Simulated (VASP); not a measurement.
LaP in VASP 6.6.1, single-point calculation

INCAR

```
LMAXMIX = 4
LREAL = .FALSE.
LASPH = .TRUE.
PREC = Accurate
NELM = 82
ENCUT = 520
EDIFF = 1E-7
LWAVE = .FALSE.
ISMEAR = -1
NBANDS = 15
IBRION = -1
ISIF = 2
LCHARG = .FALSE.
NSW = 0
SIGMA = 0.02
GGA = PE
```

KPOINTS

```
KPOINTS created by Atomic Simulation Environment
0
Gamma
8 8 8
0 0 0
```

POSCAR

```
La P
 1.0000000000000000
     0.0000000000000000    3.1622830549000001    3.0374441022999998
     3.1622830549000001    0.0000000000000000    3.0374441022999998
     3.1622830549000001    3.1622830549000001    0.0000000000000000
 La  P
   1   1
Cartesian
  0.0000000000000000  0.0000000000000000  0.0000000000000000
  3.1622830549000001  3.1622830549000001  3.0374441022999989
```

The recommended PBE PAW datasets give the neutral cell 16 valence electrons.

Command

```
mpirun -np 1 vasp_std
```

OSZICAR

```
N       E                     dE             d eps       ncg     rms          rms(c)
DAV:   1     0.131054166979E+03    0.13105E+03   -0.57020E+03  1778   0.133E+03
DAV:   2    -0.112112297552E+00   -0.13117E+03   -0.11820E+03  2315   0.194E+02
DAV:   3    -0.130647734682E+02   -0.12953E+02   -0.12633E+02  2543   0.993E+01
DAV:   4    -0.136905332544E+02   -0.62576E+00   -0.62331E+00  3230   0.165E+01
DAV:   5    -0.137063046186E+02   -0.15771E-01   -0.15765E-01  2343   0.251E+00    0.397E+00
DAV:   6    -0.133134356801E+02    0.39287E+00   -0.18405E+00  3083   0.581E+00    0.271E+00
DAV:   7    -0.133195316559E+02   -0.60960E-02   -0.10698E-01  2966   0.216E+00    0.133E+00
DAV:   8    -0.133308508275E+02   -0.11319E-01   -0.33859E-02  2721   0.183E+00    0.294E-01
DAV:   9    -0.133313686259E+02   -0.51780E-03   -0.54184E-03  3304   0.896E-01    0.214E-01
DAV:  10    -0.133313291009E+02    0.39525E-04   -0.21055E-04  2967   0.119E-01    0.808E-02
DAV:  11    -0.133313141028E+02    0.14998E-04   -0.28112E-04  3224   0.112E-01    0.270E-02
DAV:  12    -0.133313110495E+02    0.30534E-05   -0.21070E-05  2759   0.225E-02    0.580E-03
DAV:  13    -0.133313114243E+02   -0.37487E-06   -0.36436E-06  3304   0.131E-02    0.171E-03
DAV:  14    -0.133313116035E+02   -0.17921E-06   -0.35378E-07  1941   0.318E-03    0.551E-04
DAV:  15    -0.133313116283E+02   -0.24790E-07   -0.26250E-08  1074   0.215E-03
   1 F= -.13331312E+02 E0= -.13331211E+02  d E =-.201089E-03
```

From OUTCAR

```
k-points           NKPTS =     59   k-points in BZ     NKDIM =     59   number of bands    NBANDS=     15

   NELECT =      16.0000    total number of electrons

   dimension x,y,z NGX =    36 NGY =   36 NGZ =   36
   dimension x,y,z NGXF=    72 NGYF=   72 NGZF=   72

  energy-cutoff  :      520.00
  volume of cell :       60.75
      direct lattice vectors                 reciprocal lattice vectors
     0.000000000  3.162283055  3.037444102    -0.158113613  0.158113613  0.164612083
     3.162283055  0.000000000  3.037444102     0.158113613 -0.158113613  0.164612083
     3.162283055  3.162283055  0.000000000     0.158113613  0.158113613 -0.164612083

 k-points in reciprocal lattice and weights: KPOINTS created by Atomic Simulation Env
   0.00000000  0.00000000  0.00000000       0.002
   0.12500000 -0.00000000  0.00000000       0.016
   0.25000000 -0.00000000  0.00000000       0.016
   0.37500000  0.00000000  0.00000000       0.016
   0.50000000 -0.00000000  0.00000000       0.008
   0.12500000  0.12500000  0.00000000       0.004
   0.25000000  0.12500000  0.00000000       0.016
   0.37500000  0.12500000  0.00000000       0.016
   ...

 E-fermi :   5.6706

 k-point     1 :       0.0000    0.0000    0.0000
  band No.  band energies     occupation
      1     -26.6143      2.00000
      2     -10.1383      2.00000
      3     -10.1383      2.00000
      4     -10.1321      2.00000
      5      -3.3962      2.00000
      6       5.5983      1.94768
      7       5.5983      1.94768
      8       5.6953      0.45125
      9       7.2525      0.00000
     10       7.2525      0.00000
     11       7.5465      0.00000
     12       7.8830      0.00000
     13       7.9660      0.00000
     14       8.0388      0.00000
     15       8.2903      0.00000

 k-point     2 :       0.1250   -0.0000    0.0000
  band No.  band energies     occupation
      1     -26.6102      2.00000
      2     -10.2069      2.00000
      3     -10.1455      2.00000
      4     -10.1378      2.00000
      5      -3.2404      2.00000
      6       4.9947      2.00000
      7       5.2373      2.00000
      8       5.3008      2.00000
      9       7.2850      0.00000
     10       7.4359      0.00000
     11       7.6083      0.00000
     12       8.0503      0.00000
     13       8.0810      0.00000
     14       8.1440      0.00000
     15       8.2970      0.00000

 k-point     3 :       0.2500   -0.0000    0.0000
  band No.  band energies     occupation
      1     -26.6002      2.00000
      2     -10.3698      2.00000
      3     -10.1627      2.00000
      4     -10.1462      2.00000
      5      -2.8536      2.00000
      6       3.9293      2.00000
      7       4.6494      2.00000
      8       4.6793      2.00000
      9       7.3843      0.00000
     10       7.7688      0.00000
     11       7.8376      0.00000
     12       8.1484      0.00000
     13       8.1872      0.00000
     14       8.1928      0.00000
     15       8.3011      0.00000

 ...

  Total       -2.4749303     -2.4749303     -1.1282966      0.0000000      0.0000000      0.0000000
  in kB      -65.2730323    -65.2730323    -29.7573393      0.0000000      0.0000000      0.0000000
  external PRESSURE =     -53.4344680 kB  Pullay stress =       0.0000000 kB

 POSITION                                       TOTAL-FORCE (eV/Angst)
 -----------------------------------------------------------------------------------
      0.00000      0.00000      0.00000         0.000000      0.000000      0.000000
      3.16228      3.16228      3.03744        -0.000000      0.000000      0.000000
 -----------------------------------------------------------------------------------
    total drift:                                0.000000      0.000000      0.000000

  FREE ENERGIE OF THE ION-ELECTRON SYSTEM (eV)
  ---------------------------------------------------
  free  energy   TOTEN  =       -13.3313116283 eV

  energy  without entropy=      -13.3311105392  energy(sigma->0) =      -13.33121108
```

It converged. Results: gap between bands v and c on the k mesh -0.01 eV (bands overlap: a metal); least direct gap on the k mesh 0.24 eV; pressure -5.3 GPa. Band v is the last that the valence electrons fill when counted band by band, and c is the next.

On sound settings PBE gives a gap of -0.01 eV on its mesh and a pressure of -5.3 GPa for the intended cell.

The run took about 32 s on one core of a shared host (Intel Xeon 6975P-C) and held 0.22 GiB at most.
